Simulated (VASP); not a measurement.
Here is the system:

```
NbTl3Se4
1.0
   -3.97876     3.97876     3.97876
    3.97876    -3.97876     3.97876
    3.97876     3.97876    -3.97876
Nb Tl Se
1 3 4
Cartesian
  0.00000   0.00000   0.00000
  0.00000   0.00000   3.97876
  3.97876   0.00000   0.00000
  0.00000   3.97876   0.00000
  2.58500   2.58500   2.58500
 -1.39376   1.39376   1.39376
  1.39376   1.39376  -1.39376
  1.39376  -1.39376   1.39376
```

The numbers are results of PBEsol GGA, VASP's PBE PAW potentials (set 64) (plane waves; VASP), not measurements. Run with 300 eV cut-off, 3×3×3 Γ-centred mesh, Gaussian smearing of 0.010 eV, potentials Nb_sv Tl_d Se.

Unless said otherwise, spin-orbit coupling is left out, though it shifts the bands of the heavy elements here.

Task: Give the energies of bands 31 to 44 at the high-symmetry points, in eV from the valence-band maximum.

Result: 
```csv
band,Γ,H,N,P
31,-1.87,-1.16,-1.83,-1.82
32,-1.87,-1.16,-1.65,-1.82
33,-1.79,-1.16,-1.35,-0.78
34,-1.64,-0.51,-1.01,-0.78
35,-1.64,-0.51,-0.67,-0.78
36,-1.64,-0.12,-0.63,-0.47
37,-0.81,-0.12,-0.36,-0.47
38,-0.81,-0.12,0.00,-0.47
39,2.73,2.08,2.01,2.25
40,2.73,2.08,2.07,2.25
41,2.73,2.08,2.23,3.02
42,2.75,2.75,3.12,3.02
43,2.75,2.75,3.44,3.02
44,4.05,3.44,3.65,3.71
```

The gap is direct, 2.01 eV, from the valence maximum at N to the conduction minimum at N.

The structure comes from a computed database's NbTl3Se4 entry (I-43m); how it stands against other phases isn't given here. The cell was not relaxed at this level.
